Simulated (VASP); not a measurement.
The system is ZrB.

```
Zr B
1.0
     0.00000    2.32500    2.32500
     2.32500    0.00000    2.32500
     2.32500    2.32500    0.00000
Zr B
1 1
Direct
  0.00000 0.00000 0.00000
  0.50000 0.50000 0.50000
```

| Quantity | Value |
| --- | --- |
| Program | VASP 6.6.1 |
| Task | relaxation of cell and atoms |
| Functional | PBE |
| Dispersion | D3(BJ) |
| Potentials or basis | VASP PAW PBE potentials, release 64 (Zr_sv, B) |
| Cutoff | 600 eV |
| k mesh | 8 × 8 × 8 |
| Occupations | fermi-dirac, width 0.05 eV |
| Spin | no spin polarisation |

At the start: pressure 29.2 GPa; volume 12.57 Å³/atom.

Q: How do energy, volume and symmetry change on relaxing?

A: Over 17 steps the energy falls by 147.0 meV/atom and the volume is 14.37 Å³/atom (+14.3 %); space group Fm-3m (No. 225, to 0.05 Å).

Step by step:
```
step  energy change (eV)  largest force (eV/Å)  pressure (GPa)  volume (Å³)
   1              0.0000                0.0000           29.19        25.14
   2              0.1433                0.0000          -21.22        34.42
   3             -0.2936                0.0000           -0.89        28.89
   4             -0.2941                0.0000           -0.12        28.76
   5             -0.2940                0.0000            0.32        28.68
   6             -0.2940                0.0000            0.32        28.68
   7             -0.2940                0.0000            0.29        28.69
   8             -0.2940                0.0000            0.29        28.69
   9             -0.2940                0.0000            0.29        28.69
  10             -0.2940                0.0000            0.29        28.69
  11             -0.2940                0.0000            0.29        28.69
  12             -0.2940                0.0000            0.29        28.69
  13             -0.2940                0.0000            0.28        28.69
  14             -0.2940                0.0000            0.27        28.69
  15             -0.2940                0.0000            0.22        28.70
  16             -0.2940                0.0000            0.16        28.71
  17             -0.2941                0.0000            0.03        28.73
```

Final structure:
```
Zr B
1.0
     0.00000    2.43095    2.43095
     2.43095    0.00000    2.43095
     2.43095    2.43095    0.00000
Zr B
1 1
Direct
  0.00000 0.00000 0.00000
  0.50000 0.50000 0.50000
```

Caveat: the volume moved by +14 % from the deposited cell, more than functionals usually miss; pairwise dispersion overbinds metals, which lowers pressure and volume.

Cost: the PBE+D3(BJ) cell relaxation behind this (2 atoms in its input) took 91 s of wall time on one MPI rank of Intel Xeon Platinum 8259CL (Skylake/Cascade Lake). The command was `mpirun -np 1 vasp_std > vasp.out`. The host was shared, so the time is rough.
